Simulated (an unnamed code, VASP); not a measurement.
# NaMoF3 in two plane-wave programs, part 2 of 2

One calculation is typed for both programs; each brings its own data sets. How far apart do they land? The cell is generated by rule, not measured, and may not be a known phase. The cell is taken from a series of runs on this material, whose earlier steps may have relaxed, scaled, displaced or heated it; both programs get it as it stands.

VASP 6.6.1 and the unnamed code.

So far: Set-up; the unnamed code: relaxation of cell and atoms, LDA; VASP: relaxation of cell and atoms, LDA.

## 3. VASP: relaxation of cell and atoms, LDA (continued)

Level of this step: VASP Kohn-Sham DFT of a periodic cell, LDA, VASP PAW LDA potentials, recommended, no spin polarisation; plane waves and PAW (Na_pv, Mo_sv, F); invented cell (VASP).

Numbers of over 12 decimals in the logs are rounded to 6 here.

Parts of OUTCAR (step 3):

```text
 ion  position               nearest neighbor table
   1  0.000  0.000  0.000-
   2  0.500  0.500  0.500-   3 2.21   4 2.21   5 2.21   3 2.21   4 2.21   5 2.21
   3  0.500  0.500  0.000-   2 2.21   2 2.21
   4  0.500  0.000  0.500-   2 2.21   2 2.21
   5  0.000  0.500  0.500-   2 2.21   2 2.21

----------------------------------------------------------------------------------------

  volume of cell :      86.0816

  direct lattice vectors                    reciprocal lattice vectors
     4.415400000  0.000000000  0.000000000     0.226480047  0.000000000  0.000000000
     0.000000000  4.415400000  0.000000000     0.000000000  0.226480047  0.000000000
     0.000000000  0.000000000  4.415400000     0.000000000  0.000000000  0.226480047

 Following reciprocal coordinates:
            Coordinates               Weight
  0.000000  0.000000  0.000000      1.000000
  0.166667  0.000000  0.000000      6.000000
  0.333333  0.000000  0.000000      6.000000
  0.500000  0.000000  0.000000      3.000000
  0.166667  0.166667  0.000000     12.000000
  0.333333  0.166667  0.000000     24.000000
  0.500000  0.166667  0.000000     12.000000
  0.333333  0.333333  0.000000     12.000000
  0.500000  0.333333  0.000000     12.000000
  0.500000  0.500000  0.000000      3.000000
  0.166667  0.166667  0.166667      8.000000
  0.333333  0.166667  0.166667     24.000000
  0.500000  0.166667  0.166667     12.000000
  0.333333  0.333333  0.166667     24.000000
  0.500000  0.333333  0.166667     24.000000
  0.500000  0.500000  0.166667      6.000000
  0.333333  0.333333  0.333333      8.000000
  0.500000  0.333333  0.333333     12.000000
  0.500000  0.500000  0.333333      6.000000
  0.500000  0.500000  0.500000      1.000000
[...]
23       6.4096      0.00000
     24       7.4127      0.00000
     25       8.2248      0.00000

 k-point    13 :       0.5000    0.1667    0.1667
  band No.  band energies     occupation
      1     -55.8019      2.00000
      2     -30.3803      2.00000
      3     -30.2670      2.00000
      4     -30.2666      2.00000
      5     -20.8677      2.00000
      6     -20.6644      2.00000
      7     -20.6520      2.00000
      8     -20.6201      2.00000
      9     -20.5441      2.00000
     10     -20.2470      2.00000
     11      -4.7169      2.00000
     12      -3.3973      2.00000
     13      -3.3845      2.00000
     14      -3.3806      2.00000
     15      -3.1595      2.00000
     16      -2.6344      2.00000
     17      -2.0944      2.00000
     18      -2.0185      2.00000
     19      -1.8560      2.00000
     20       4.9716      2.00000
     21       5.6812      0.00490
     22       5.7185      0.00076
     23       7.4297      0.00000
     24       7.4625      0.00000
     25       7.6962      0.00000

 k-point    14 :       0.3333    0.3333    0.1667
  band No.  band energies     occupation
      1     -55.8015      2.00000
      2     -30.3426      2.00000
      3     -30.3422      2.00000
      4     -30.2662      2.00000
      5     -20.7811      2.00000
      6     -20.6817      2.00000
      7     -20.6570      2.00000
      8     -20.5971      2.00000
      9     -20.3855      2.00000
     10     -20.3530      2.00000
     11      -4.2968      2.00000
     12      -4.2869      2.00000
     13      -3.5945      2.00000
     14      -3.4021      2.00000
     15      -3.0534      2.00000
     16      -3.0305      2.00000
     17      -1.9868      2.00000
     18      -1.9771      2.00000
     19      -1.6673      2.00000
     20       5.4512      1.99178
     21       5.4822      1.96186
     22       5.8792      0.00000
     23       7.1665      0.00000
     24       7.9023      0.00000
     25       8.9641      0.00000

 k-point    15 :       0.5000    0.3333    0.1667
  band No.  band energies     occupation
      1     -55.8012      2.00000
      2     -30.3790      2.00000
      3     -30.3417      2.00000
      4     -30.2655      2.00000
      5     -20.7632      2.00000
      6     -20.6756      2.00000
      7     -20.6519      2.00000
      8     -20.6178      2.00000
      9     -20.3631      2.00000
     10     -20.2354      2.00000
     11      -4.7100      2.00000
     12      -4.2823      2.00000
     13      -3.7638      2.00000
     14      -3.3545      2.00000
     15      -3.2241      2.00000
     16      -3.0327      2.00000
     17      -1.9847      2.00000
     18      -1.9717      2.00000
     19      -1.5914      2.00000
     20       5.4839      1.95860
     21       5.7318      0.00039
     22       6.1027      0.00000
     23       7.8251      0.00000
     24       8.1085      0.00000
     25       8.8570      0.00000

------------------------ aborting loop because EDIFF is reached ----------------------------------------

  FORCE on cell =-STRESS in cart. coord.  units (eV):
  Direction    XX          YY          ZZ          XY          YZ          ZX
  --------------------------------------------------------------------------------------
  augment   137.33613   137.33613   137.33613     0.00000     0.00000    -0.00000
  -------------------------------------------------------------------------------------
  Total        0.0427214      0.0427214      0.0427214     -0.0000000     -0.0000000      0.0000000
  in kB        0.9920777      0.9920777      0.9920777     -0.0000000     -0.0000000      0.0000000
  external PRESSURE =       0.9920777 kB  Pullay stress =       0.0000000 kB

 VOLUME and BASIS-vectors are now :
 -----------------------------------------------------------------------------
  energy-cutoff  :      600.00
  volume of cell :       68.99
      direct lattice vectors                 reciprocal lattice vectors
     4.101442830 -0.000000000  0.000000000     0.243816638  0.000000000  0.000000000
    -0.000000000  4.101442830  0.000000000     0.000000000  0.243816638  0.000000000
     0.000000000 -0.000000000  4.101442830    -0.000000000 -0.000000000  0.243816638

 POSITION                                       TOTAL-FORCE (eV/Angst)
 -----------------------------------------------------------------------------------
      0.00000      0.00000      0.00000         0.000000      0.000000      0.000000
      2.05072      2.05072      2.05072        -0.000000     -0.000000      0.000000
      2.05072      2.05072      0.00000         0.000000      0.000000      0.000000
      2.05072     -0.00000      2.05072         0.000000     -0.000000      0.000000
     -0.00000      2.05072      2.05072        -0.000000     -0.000000      0.000000
 -----------------------------------------------------------------------------------
    total drift:                                0.000000      0.000000      0.000000

  FREE ENERGIE OF THE ION-ELECTRON SYSTEM (eV)
  ---------------------------------------------------
  free  energy   TOTEN  =       -28.8809323416 eV

  energy  without entropy=      -28.8762915396  energy(sigma->0) =      -28.87861194

 reached required accuracy - stopping structural energy minimisation

[... 5 further parts left out ...]
```

This run has no spin polarisation, so a moment on Mo, if there is one, isn't seen.

## 4. Differences

Known differences besides the potentials themselves: the two LDA forms differ slightly; the data sets hold 44 valence electrons in the unnamed code (on its default PAW (the set named soft_2) files) and 42 in VASP; the cutoff is 420 eV in the unnamed code and 600 eV in VASP; VASP's log shows a relativistic correction to its local exchange, the unnamed code's none; the unnamed code adds a Pulay correction to the stress that steers its cell, VASP none. Total energies have different zeros and are not compared.

Both answers:

```csv
quantity,unnamed code,VASP,difference
volume (Å³),68.95,68.99,-0.06 %
"edge a after relaxation, in the typed setting (Å)",4.101,4.101,-0.02 %
```

## 5. Results

```json
{"difference in volume (relaxation of cell and atoms, LDA)": "-0.065 %"}
```

**Reading.** The difference in volume is -0.065 % (relaxation of cell and atoms, LDA), within the 1.2 % picked in this series as the mark of a large difference, as far as the stopping tolerances let one tell. The data sets hold unlike numbers of valence electrons (44 in the unnamed code and 42 in VASP), so part of the differences may come from the potentials. How closely two codes agree says nothing of how well the functional describes the real material.

Wall times of the underlying runs (cell relaxation, LDA, NaMoF3, 5 atoms, k-mesh 6×6×6), on shared hosts:

| program | cutoff | hardware | wall time |
| --- | --- | --- | --- |
| VASP | 600 eV | 1 MPI rank of an x86-64 processor (model not recorded) | not given |
| unnamed code | 420 eV | 4 threads of Intel Xeon Platinum 8559C (Emerald Rapids) | 4 s |

[Lines on the potential files, build, host, timing and source positions are cut from VASP's logs without a mark.]

[Logs are printed without paths, hosts, clocks, repeated set-up lines and the standing remarks that a program may print on its own settings, such as how far it seeks lower states.]

[Hosts, paths, dates, database ids (printed as entryN), source tags and the programs' standing remarks are cut or masked in the printed files.]

[VASP runs that did not converge can be left out without a line of their own.]
